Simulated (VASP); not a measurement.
A cell of InP (zinc blende) near equilibrium:

```
CELL_PARAMETERS angstrom
      0.00000     2.97797     2.97797
      2.97797     0.00000     2.97797
      2.97797     2.97797     0.00000
ATOMIC_POSITIONS crystal
  In 0.00000 0.00000 0.00000
  P  0.25000 0.25000 0.25000
```

Calculation: PBE GGA, VASP's PBE PAW potentials (set 64) (plane waves; VASP).

Unless said otherwise, spin-orbit coupling is left out, though it shifts the bands of the heavy elements here.

```csv
run,ΔE (meV/atom),σxx,σyy,σzz,"largest shear component, with its sign (GPa)",gap (eV)
as it is,0.0,0.07,0.07,0.07,0.00,0.45
after one change,5.5,0.10,0.10,0.05,-1.67,0.31
```
Stress is in GPa, positive when the cell is compressed; gaps are those on the k-mesh, and 0.00 means metallic.

Question: Name the change that produced these shifts.
A) uniaxial strain of +0.5 % along x
B) shear strain γ_xz = -4.0 %
C) shear strain γ_xy = +4.0 % with the ions relaxed
D) biaxial strain of -2.0 % in the xy plane

Answer: C, shear strain γ_xy = +4.0 % with the ions relaxed

The compound is InP in the zinc blende structure.
